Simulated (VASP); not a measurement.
These are PBE GGA, VASP's PBE PAW potentials (set 64) (plane waves; VASP) values and carry that method's errors.

Input for VASP

### KPOINTS
```
kpoints
0
Gamma
 5 5 5
```

**INCAR**
```
! general
SYSTEM   =  Mg2Ge
PREC     =  Accurate
ENCUT    =  400
LREAL    =  .FALSE.
LASPH    =  .TRUE.

! electronic loop
EDIFF    =  1E-6
NELM     =  100
ALGO     =  Normal
LMAXMIX  =  4

! smearing
ISMEAR   =  0
SIGMA    =  0.05

! functional
GGA      =  PE

! spin
ISPIN    =  2
MAGMOM   =  3*1.0

! ions
ISIF     =  2

! output
LWAVE    =  .FALSE.
LCHARG   =  .FALSE.
```

### POSCAR
```
Mg2Ge
4.6087810
  0.0000000000   0.7071067165   0.7071067165
  0.7071067165   0.0000000000   0.7071067165
  0.7071067165   0.7071067165   0.0000000000
Mg Ge
2 1
Cart
  0.3535533583   0.3535533583   0.3535533583
  1.0606600748   1.0606600748   1.0606600748
  0.0000000000   0.0000000000   0.0000000000
```

POTCAR, in this order: Mg Ge_d (PBE.64 set). Program: vasp_std.

Output of the run:

**OSZICAR**
```
       N       E                     dE             d eps       ncg     rms          rms(c)
DAV:   1     0.793733323471E+02    0.79373E+02   -0.74907E+03   614   0.162E+03
DAV:   2     0.196713120060E+01   -0.77406E+02   -0.74549E+02   642   0.369E+02
DAV:   3    -0.780147619555E+01   -0.97686E+01   -0.97399E+01   782   0.873E+01
DAV:   4    -0.808593075025E+01   -0.28445E+00   -0.28443E+00   663   0.158E+01
DAV:   5    -0.809234868633E+01   -0.64179E-02   -0.64179E-02   778   0.245E+00    0.779E+00
DAV:   6    -0.831165503549E+01   -0.21931E+00   -0.81455E-01   726   0.544E+00    0.306E+00
DAV:   7    -0.828104829955E+01    0.30607E-01   -0.19549E-01   691   0.308E+00    0.151E+00
DAV:   8    -0.826960568994E+01    0.11443E-01   -0.45386E-02   692   0.198E+00    0.523E-01
DAV:   9    -0.827077432907E+01   -0.11686E-02   -0.49284E-03   740   0.773E-01    0.271E-01
DAV:  10    -0.827112286345E+01   -0.34853E-03   -0.83618E-04   670   0.272E-01    0.753E-02
DAV:  11    -0.827116077439E+01   -0.37911E-04   -0.18758E-04   754   0.163E-01    0.279E-02
DAV:  12    -0.827117305555E+01   -0.12281E-04   -0.36528E-05   684   0.860E-02    0.142E-02
DAV:  13    -0.827117620766E+01   -0.31521E-05   -0.30571E-06   670   0.152E-02    0.748E-03
DAV:  14    -0.827117891301E+01   -0.27054E-05   -0.29154E-06   642   0.138E-02    0.209E-03
DAV:  15    -0.827117913637E+01   -0.22336E-06   -0.27118E-07   461   0.487E-03
   1 F= -.82711791E+01 E0= -.82711791E+01  d E =-.229606E-10  mag=     0.0000
```

OUTCAR:
```
------------------------ aborting loop because EDIFF is reached ----------------------------------------
  FORCE on cell =-STRESS in cart. coord.  units (eV):
  Direction    XX          YY          ZZ          XY          YZ          ZX
  --------------------------------------------------------------------------------------
  Total       -1.0369539     -1.0369539     -1.0369539      0.0000000      0.0000000     -0.0000000
  in kB      -24.0008678    -24.0008678    -24.0008678      0.0000000      0.0000000     -0.0000000
  external PRESSURE =     -24.0008678 kB  Pullay stress =       0.0000000 kB
  volume of cell :       69.22
      direct lattice vectors                 reciprocal lattice vectors
     0.000000000  3.258900000  3.258900000    -0.153426003  0.153426003  0.153426003
     3.258900000  0.000000000  3.258900000     0.153426003 -0.153426003  0.153426003
     3.258900000  3.258900000  0.000000000     0.153426003  0.153426003 -0.153426003
  FREE ENERGIE OF THE ION-ELECTRON SYSTEM (eV)
  ---------------------------------------------------
  free  energy   TOTEN  =        -8.2711791364 eV

  energy  without entropy=       -8.2711791364  energy(sigma->0) =       -8.27117914
```
(Selected blocks of OUTCAR.)

The compound is Mg2Ge in the antifluorite structure. The cell was not relaxed at this level.
